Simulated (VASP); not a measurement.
# BeTlCl2 (C2/m) in VASP: band structure with PBE+D3(BJ)

Aim: the band structure of BeTlCl2 with PBE+D3(BJ).

Everything below comes from runs of VASP 6.6.1. Logs are shortened: lines on timing, memory, paths and dates and some standing lists are left out, and cuts for length are marked.

### Step 1. The undisturbed crystal

Symmetry: C2/m, No. 12, monoclinic system. Conventional cell: a = 6.480 Å, b = 3.714 Å, c = 8.950 Å, α = 90.00°, β = 90.59°, γ = 90.00°. Be (site symmetry 2/m) is surrounded by 6 Cl at 2.41 to 2.43 Å. Tl (site symmetry 2/m) is surrounded by 2 Cl at 3.56 Å and 6 Tl at 3.71 to 3.73 Å. Cl (site symmetry m) is surrounded by 3 Be at 2.41 to 2.43 Å.

The cell was built by a generator and needn't be a form met in nature.

### Step 2. Band structure, PBE+D3(BJ), spin-orbit coupling, no magnetisation (cell strained at random at fixed volume)

POSCAR reads:

```
BeTlCl2
1.0
    3.1906300000     -1.9016360000     -0.0847600000
    3.1775270000      1.8787730000     -0.0611390000
   -0.2916480000      0.0572460000      8.9541710000
Be Tl Cl
1 1 2
Cartesian
    0.0000000000      0.0000000000      0.0000000000
    3.0382545000      0.0171915000      4.4041360000
    1.8609413888      0.0426129340      7.8055292534
    4.2155676112     -0.0082299340      1.0027427466
```

INCAR.step1 reads:

```
PREC = Accurate
ENCUT = 900
EDIFF = 1E-7
ISMEAR = 0
SIGMA = 0.01
LREAL = False
LASPH = True
NELM = 100
ALGO = Fast
ISIF = 2
LWAVE = False
LCHARG = True
LNONCOLLINEAR = True
MAGMOM = 0 0 0 0 0 0 0 0 0 0 0 0
LORBIT = 11
LSORBIT = True
GGA_COMPAT = False
GGA = PE
IVDW = 12
NBANDS = 43
```

KPOINTS.step1 reads:

```
regular mesh
0
Gamma
  6 6 3
```

INCAR.step2 reads:

```
PREC = Accurate
ENCUT = 900
EDIFF = 1E-7
ISMEAR = 0
SIGMA = 0.05
LREAL = False
LASPH = True
NELM = 100
ALGO = Fast
ISIF = 2
LWAVE = False
LCHARG = False
LNONCOLLINEAR = True
MAGMOM = 0 0 0 0 0 0 0 0 0 0 0 0
LORBIT = 11
LSORBIT = True
GGA_COMPAT = False
GGA = PE
IVDW = 12
NBANDS = 43
ICHARG = 11
```

KPOINTS.step2 reads:

```
path XGY,LGZ,NGM,RG
10
line-mode
reciprocal
 0.0000000000 -0.5000000000  0.0000000000  X
 0.0000000000  0.0000000000  0.0000000000  G

 0.0000000000  0.0000000000  0.0000000000  G
 0.0000000000  0.0000000000  0.5000000000  Y

 0.0000000000 -0.5000000000  0.5000000000  L
 0.0000000000  0.0000000000  0.0000000000  G

 0.0000000000  0.0000000000  0.0000000000  G
-0.5000000000  0.0000000000  0.0000000000  Z

-0.5000000000 -0.5000000000  0.0000000000  N
 0.0000000000  0.0000000000  0.0000000000  G

 0.0000000000  0.0000000000  0.0000000000  G
-0.5000000000  0.0000000000  0.5000000000  M

-0.5000000000 -0.5000000000  0.5000000000  R
 0.0000000000  0.0000000000  0.0000000000  G
```

Potentials or basis: VASP PAW PBE potentials, release 64 (Be, Tl_d, Cl_h).

The run is started by

```sh
$ cat potpaw_PBE.64/Be/POTCAR potpaw_PBE.64/Tl_d/POTCAR potpaw_PBE.64/Cl_h/POTCAR > POTCAR
$ cp INCAR.step1 INCAR
$ cp KPOINTS.step1 KPOINTS
$ mpirun -np 1 vasp_ncl > vasp.out
$ cp INCAR.step2 INCAR
$ cp KPOINTS.step2 KPOINTS
$ mpirun -np 1 vasp_ncl > vasp.out
```

OUTCAR:

```text
PREC = Accurate
   ENCUT = 900
   EDIFF = 1E-7
   ISMEAR = 0
   LREAL = False
   LASPH = True
   NELM = 100
   ISIF = 2
   LNONCOLLINEAR = True
   LORBIT = 11
   LSORBIT = True
   GGA = PE
   IVDW = 12
   ICHARG = 11
 IVDW          = 12

 ion  position               nearest neighbor table
   1  0.000  0.000  0.000-
   2  0.500  0.500  0.500-
   3  0.332  0.332  0.877-
   4  0.668  0.668  0.123-

  LATTYP: Found a triclinic cell.
 ALAT       =     3.7153093453
 B/A-ratio  =     1.0175479752
 C/A-ratio  =     2.4114014376
 COS(alpha) =     0.0127470343
 COS(beta)  =     0.0540277078
 COS(gamma) =     0.5149438171

  Lattice vectors:

 A1 = (   3.1906300000,  -1.9016360000,  -0.0847600000)
 A2 = (   0.0131030000,  -3.7804090000,  -0.0236210000)
 A3 = (   0.2916480000,  -0.0572460000,  -8.9541710000)

Analysis of symmetry for initial positions (statically):
=====================================================================
 Subroutine PRICEL returns:
 Original cell was already a primitive cell.

 Routine SETGRP: Setting up the symmetry group for a
 triclinic supercell.

 Subroutine GETGRP returns: Found  2 space group operations
 (whereof  2 operations were pure point group operations)
 out of a pool of  2 trial point group operations.

The static configuration has the point symmetry S_2 .

Analysis of symmetry for dynamics (positions and initial velocities):
=====================================================================
 Subroutine PRICEL returns:
 Original cell was already a primitive cell.

 Routine SETGRP: Setting up the symmetry group for a
 triclinic supercell.

 Subroutine GETGRP returns: Found  2 space group operations
 (whereof  2 operations were pure point group operations)
 out of a pool of  2 trial point group operations.

The dynamic configuration has the point symmetry S_2 .

Analysis of structural, dynamic, and magnetic symmetry:
=====================================================================
 Subroutine PRICEL returns:
 Original cell was already a primitive cell.

 Routine SETGRP: Setting up the symmetry group for a
 triclinic supercell.

 Subroutine GETGRP returns: Found  2 space group operations
 (whereof  2 operations were pure point group operations)
 out of a pool of  2 trial point group operations.

The overall configuration has the point symmetry S_2 .

 Subroutine INISYM returns: Found  2 space group operations
 (whereof  2 operations are pure point group operations),
 and found     1 'primitive' translations

----------------------------------------------------------------------------------------

                                     Primitive cell

  volume of cell :     107.6965

  direct lattice vectors                    reciprocal lattice vectors
     3.190630000 -1.901636000 -0.084760000     0.156238671 -0.264022459  0.006776833
     3.177527000  1.878773000 -0.061139000     0.158062009  0.265047910  0.003453758
    -0.291648000  0.057246000  8.954171000     0.002558198 -0.000689486  0.111767529

  length of vectors
     3.715309345  3.691910589  8.959102296     0.306862032  0.308619380  0.111798928

  position of ions in fractional coordinates (direct lattice)
     0.000000000  0.000000000  0.000000000
     0.500000000  0.500000000  0.500000000
     0.332397010  0.332397010  0.877135990
     0.667602990  0.667602990  0.122864010

  ion indices of the primitive-cell ions
   primitive index   ion index
                 1           1
                 2           2
                 3           3
                 4           4
[... 72 lines left out ...]
   TEBEG  =    0.0;   TEEND  =   0.0 temperature during run
   PSTRESS=    0.0 pullay stress
   NELECT =      29.0000    total number of electrons
   NUPDOWN=      -1.0000    fix difference up-down
   EMIN   =  10.00;   EMAX   =-10.00  energy-range for DOS
   EFERMI =   0.00;   METHOD = LEGACY
   ISMEAR =     0;   SIGMA  =   0.05  broadening in eV -4-tet -1-fermi 0-gaus
   EFERMI_NEDOS =   21; number of points for ismear=-14 and -15
   IALGO  =     68    algorithm
   IMIX   =      4    mixing-type and parameters
     AMIX     =   0.40;   BMIX     =  1.00
     AMIX_MAG =   1.60;   BMIX_MAG =  1.00
  volume/ion in A,a.u.               =      26.92       181.69
  Fermi-wavevector in a.u.,A,eV,Ry     =   1.057159  1.997741 15.205670  1.117585
  Thomas-Fermi vector in A             =   2.192422
   LORBIT       =     11    0 simple, 1 ext, 2 COOP (PROOUT), +10 PAW based schemes
   GGA     = PE    functional components
   LHFCALC =     F    Hartree Fock is set to
   AEXX    =    0.0000 exact exchange contribution
   IVDW    =    12    specifies the selected vdW correction
   LEPSILON=     F    determine dielectric tensor
   LRPA    =     F    only Hartree local field effects (RPA)
 RMM-DIIS sequential band-by-band and
 Gauss-broadening in eV      SIGMA  =   0.05
  energy-cutoff  :      900.00
  volume of cell :      107.70
 maximum number of plane-waves:     13274

 number of electron      29.0000001 magnetization       0.0000247     -0.0000066     -0.0007723

 Free energy of the ion-electron system (eV)
  ---------------------------------------------------
  ext. energy  EPLUGINS =         0.00000000
  ---------------------------------------------------
  free energy    TOTEN  =       -10.95157191 eV

  energy without entropy =      -10.94687971  energy(sigma->0) =      -10.94922581

 E-fermi :   4.6009     XC(G=0):  -8.2760

 val. band max:        4.5873213253   @ k =  -0.0556   0.0000   0.0556
 cond. band min:       4.6140408948   @ k =  -0.1111  -0.1111   0.1111
 fundamental gap:      0.0267195695
 Fermi energy:         4.6008992509

 k-point     1 :       0.0000   -0.5000    0.0000
  band No.  band energies     occupation
      1     -13.6673      1.00000
      2     -13.6673      1.00000
      3     -13.1482      1.00000
      4     -13.1482      1.00000
      5      -8.3022      1.00000
      6      -8.3022      1.00000
[... 1045 lines left out ...]
     40       8.6305      0.00000
     41       9.5380      0.00000

 [... further k-points ...]

 [bands above 41 left out]

------------------------ aborting loop because EDIFF is reached ----------------------------------------

 Edisp (eV)   -0.85418

 E8    (eV) :    -0.3435

  FORCE on cell =-STRESS in cart. coord.  units (eV):
  Direction    XX          YY          ZZ          XY          YZ          ZX
  --------------------------------------------------------------------------------------
  -------------------------------------------------------------------------------------
  Total       3.44565     2.44315     1.09158     0.14660    -0.07443     0.30451
  in kB      51.26026    36.34628    16.23921     2.18100    -1.10724     4.53019
  external pressure =       34.62 kB  Pullay stress =        0.00 kB

 VOLUME and BASIS-vectors are now :
 -----------------------------------------------------------------------------
  energy-cutoff  :      900.00
  volume of cell :      107.70
      direct lattice vectors                 reciprocal lattice vectors
     3.190630000 -1.901636000 -0.084760000     0.156238671 -0.264022459  0.006776833
     3.177527000  1.878773000 -0.061139000     0.158062009  0.265047910  0.003453758
    -0.291648000  0.057246000  8.954171000     0.002558198 -0.000689486  0.111767529

 POSITION                                       TOTAL-FORCE (eV/Angst)
 -----------------------------------------------------------------------------------
      0.00000      0.00000      0.00000        -0.000000     -0.000000      0.000000
      3.03825      0.01719      4.40414        -0.000000     -0.000000      0.000000
      1.86094      0.04261      7.80553        -0.175682      0.036579      0.069398
      4.21557     -0.00823      1.00274         0.175682     -0.036579     -0.069398
 -----------------------------------------------------------------------------------
    total drift:                               -0.000000      0.000000      0.000000

  FREE ENERGIE OF THE ION-ELECTRON SYSTEM (eV)
  ---------------------------------------------------
  free  energy   TOTEN  =       -11.8057503201 eV

  energy  without entropy=      -11.8010581219  energy(sigma->0) =      -11.80340422

 Spin-Orbit-Coupling matrix elements

 Ion:    1  E_soc:      0.0000003
 l=   1
     0.0000000    -0.0000002     0.0000005
    -0.0000002     0.0000000    -0.0000002
     0.0000005    -0.0000002     0.0000000
 l=   2
     0.0000000     0.0000000     0.0000000     0.0000000     0.0000000
     0.0000000     0.0000000     0.0000000     0.0000000     0.0000000
     0.0000000     0.0000000     0.0000000     0.0000000     0.0000000
     0.0000000     0.0000000     0.0000000     0.0000000     0.0000000
     0.0000000     0.0000000     0.0000000     0.0000000     0.0000000
 l=   3
     0.0000000     0.0000000     0.0000000     0.0000000     0.0000000     0.0000000     0.0000000
     0.0000000     0.0000000     0.0000000     0.0000000     0.0000000     0.0000000     0.0000000
     0.0000000     0.0000000     0.0000000     0.0000000     0.0000000     0.0000000     0.0000000
     0.0000000     0.0000000     0.0000000     0.0000000     0.0000000     0.0000000     0.0000000
[... 49 lines left out ...]
 l=   2
     0.0000000     0.0000000     0.0000000     0.0000000     0.0000000
     0.0000000     0.0000000     0.0000000     0.0000000     0.0000000
     0.0000000     0.0000000     0.0000000     0.0000000     0.0000000
     0.0000000     0.0000000     0.0000000     0.0000000     0.0000000
     0.0000000     0.0000000     0.0000000     0.0000000     0.0000000
 l=   3
     0.0000000     0.0000000     0.0000000     0.0000000     0.0000000     0.0000000     0.0000000
     0.0000000     0.0000000     0.0000000     0.0000000     0.0000000     0.0000000     0.0000000
     0.0000000     0.0000000     0.0000000     0.0000000     0.0000000     0.0000000     0.0000000
     0.0000000     0.0000000     0.0000000     0.0000000     0.0000000     0.0000000     0.0000000
     0.0000000     0.0000000     0.0000000     0.0000000     0.0000000     0.0000000     0.0000000
     0.0000000     0.0000000     0.0000000     0.0000000     0.0000000     0.0000000     0.0000000
     0.0000000     0.0000000     0.0000000     0.0000000     0.0000000     0.0000000     0.0000000

 total charge

# of ion       s       p       d       tot
------------------------------------------
    1        0.324   0.290   0.000   0.614
    2        1.142   0.192   9.634  10.967
    3        1.137   2.288   0.000   3.425
    4        1.137   2.288   0.000   3.425
--------------------------------------------------
tot          3.740   5.058   9.634  18.432

 magnetization (x)

# of ion       s       p       d       tot
------------------------------------------
    1       -0.000  -0.000   0.000  -0.000
    2       -0.000   0.000  -0.000   0.000
    3       -0.000  -0.000   0.000  -0.000
    4       -0.000  -0.000   0.000  -0.000
--------------------------------------------------
tot         -0.000   0.000  -0.000  -0.000

 magnetization (y)

# of ion       s       p       d       tot
------------------------------------------
    1       -0.000  -0.000   0.000  -0.000
    2       -0.000  -0.000   0.000  -0.000
    3       -0.000   0.000   0.000  -0.000
    4       -0.000   0.000   0.000  -0.000
--------------------------------------------------
tot         -0.000  -0.000   0.000  -0.000

 magnetization (z)

# of ion       s       p       d       tot
------------------------------------------
    1       -0.000  -0.000   0.000  -0.000
    2        0.000  -0.000   0.000  -0.000
    3       -0.000  -0.000   0.000  -0.000
    4       -0.000  -0.000   0.000  -0.000
--------------------------------------------------
tot         -0.000  -0.000   0.000  -0.000
```

Run time: 66 min. Hardware: 1 thread of Intel Xeon Platinum 8375C at 2.90GHz (Ice Lake), shared host; peak memory 1.4 GiB.

What came out:

```
Dispersion energy per atom : -0.214 eV
```

Caveat: the log is that of the step along the path at fixed density, whose energy, stress, charges and moments have no meaning.
